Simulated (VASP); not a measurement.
# CS₂: screened Coulomb integrals of an active space by constrained RPA: how much room the molecule needs

CS₂, molecule in box, 3 atoms in the cell. PBE, constrained RPA for the effective Coulomb interaction; PAW potentials S_GW, C_GW (PBE set).

| Room added around the molecule (Å) | Empty bands asked for | Screened Coulomb integral, mean over all pairs of target states (eV) | Bare Coulomb integral, mean over all pairs (eV) | Time (s) |
|---|---|---|---|---|
| 7 | 180 | 6.92 | 8.47 | 26 |
| 9 | 343 | 6.95 | 8.33 | 76 |
| 11 | 581 | 6.94 | 8.26 | 291 |

Limits: row 1: bands 9 and 10 have equal energies, and equal levels are mixed arbitrarily, so single integrals with them aren't fixed; rows 2, 3: bands 7 and 8 have equal energies; bands 9 and 10 have equal energies, and equal levels are mixed arbitrarily, so single integrals with them aren't fixed.

## Input of the first row

INCAR.step1:
```
ALGO     = Normal         # electronic algorithm
EDIFF    = 1E-7           # SCF threshold, eV
ENCUT    = 420            # plane-wave cutoff, eV
GGA      = PE             # functional
ISMEAR   = -1             # smearing method
LASPH    = T              # aspherical terms in the spheres
LCHARG   = F              # write CHGCAR
LWAVE    = T              # write WAVECAR
NELM     = 150            # most SCF steps
PREC     = Accurate       # precision mode
SIGMA    = 0.02           # smearing width, eV
```

INCAR.step2, as INCAR.step1 but for:
```
- NELM = 150
+ LOPTICS = T
+ NBANDS = 188
+ NELM = 40
+ NELMIN = 12
```

INCAR.step3:
```
ALGO     = CRPA           # electronic algorithm
ENCUT    = 420            # plane-wave cutoff, eV
ENCUTGW  = 80             # cutoff of the response function
GGA      = PE             # functional
ISMEAR   = -1             # smearing method
LASPH    = T              # aspherical terms in the spheres
LCHARG   = F              # write CHGCAR
LOCALIZED_BASIS= BLOCH        
LWAVE    = F              # write WAVECAR
NBANDS   = 192            # bands
NCRPA_BANDS= 7 8 9 10     
NTARGET_STATES= 7 8 9 10     
PREC     = Accurate       # precision mode
PRECFOCK = Fast         
SIGMA    = 0.02           # smearing width, eV
```

KPOINTS:
```
k-points
0
Gamma
  1 1 1
```

POSCAR:
```
CS2
1.0
    9.7100000000      0.0000000000      0.0000000000
    0.0000000000      7.3100000000      0.0000000000
    0.0000000000      0.0000000000      8.4600000000
S C
2 1
Direct
    0.6397528300      0.4786593700      0.5861820400
    0.3602471700      0.5213406300      0.4138179600
    0.4999999900      0.5000000000      0.5000000000
```

Commands (each step's output is kept before the next begins):
```
cat potpaw_PBE.64/S_GW/POTCAR potpaw_PBE.64/C_GW/POTCAR > POTCAR
cp INCAR.step1 INCAR
mpirun -np 8 vasp_std > vasp.out
cp INCAR.step2 INCAR
mpirun -np 8 vasp_std > vasp.out
cp INCAR.step3 INCAR
mpirun -np 8 vasp_std > vasp.out
```

VASP 6.6.1 took 26 s on 8 cores (Intel Xeon Platinum 8488C (Sapphire Rapids)), a shared host.
